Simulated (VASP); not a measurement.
Data:

```
CELL_PARAMETERS angstrom
      2.06500    -3.57668     0.00000
      2.06500     3.57668     0.00000
      0.00000     0.00000     5.79000
ATOMIC_POSITIONS crystal
  Mn 0.00000 0.00000 0.50000
  Mn 0.00000 0.00000 0.00000
  Sb 0.33333 0.66667 0.25000
  Sb 0.66667 0.33333 0.75000
```

All values below come from PBE GGA with spin-orbit coupling, VASP's PBE PAW potentials (set 64) (plane waves; VASP). Run with 400 eV cut-off, 8×8×5 Γ-centred mesh, first-order Methfessel-Paxton smearing of 0.10 eV, potentials Mn_pv Sb. Starting moments (MAGMOM): 0 0 3.6 0 0 3.6 0 0 0.0 0 0 0.0.

Problem. Predict the energy per atom (σ→0), pressure, band gap (on the k-mesh) with the smallest direct gap where there is one.

Solution. 
```yaml
band gap (on the k-mesh): none (metal, semimetal or under 0.01 eV)
energy per atom (σ→0): -6.617 eV/atom
pressure: -3.04 GPa
```

Total energies compare only between runs with the same potentials, cut-off and functional.

The compound is MnSb in the NiAs type structure. The cell was not relaxed at this level. The run is one of a series of settings (GGA_COMPAT = .FALSE., ISPIN removed, LSORBIT = .TRUE., MAGMOM = 0 0 3.6 0 0 3.6 0 0 0.0 0 0 0.0, program vasp_ncl against the base run), some of them coarse on purpose.
